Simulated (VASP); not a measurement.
Here is the system:

```yaml
crystal:
  lattice:
    - [3.86149, 0.00000, 0.00000]
    - [0.00000, 3.86149, 0.00000]
    - [0.00000, 0.00000, 5.88231]
  atoms:
    - { symbol: Ce, position: [0.50000, 0.00000, 0.21149] }
    - { symbol: Ce, position: [0.00000, 0.50000, 0.78851] }
    - { symbol: O, position: [0.50000, 0.50000, 0.00000] }
    - { symbol: O, position: [0.00000, 0.00000, 0.00000] }
    - { symbol: F, position: [0.50000, 0.00000, 0.61552] }
    - { symbol: F, position: [0.00000, 0.50000, 0.38448] }
```

Calculation: PBEsol GGA, VASP's PBE PAW potentials (set 64) (plane waves; VASP). Run with 520 eV cut-off, 9×9×6 Γ-centred mesh, tetrahedra with Blöchl corrections, potentials Ce O F.

The run has a spin-polarised start, with the moments of both Ce atoms parallel and pointing down (negative); the overall sign is arbitrary.

**Question.** What does the run give for the cell moment, energy per atom (σ→0), band gap (on the k-mesh) with the smallest direct gap where there is one?

**Answer.** 
* **band gap (on the k-mesh)**: none (metal, semimetal or under 0.01 eV)
* **cell moment**: -2.00 μB
* **energy per atom (σ→0)**: -8.160 eV/atom

**Question.** Give the moment on each site (PAW-sphere projection).

**Answer.** 
```tsv
site	moment (μB)
Ce1	-0.94
Ce2	-0.94
O3	0.03
O4	0.03
F5	0.00
F6	0.00
```

Total energies compare only between runs with the same potentials, cut-off and functional.

The structure comes from a computed database's CeOF entry (P4/nmm); how it stands against other phases isn't given here. It was relaxed first, which changed the volume by -6 %.
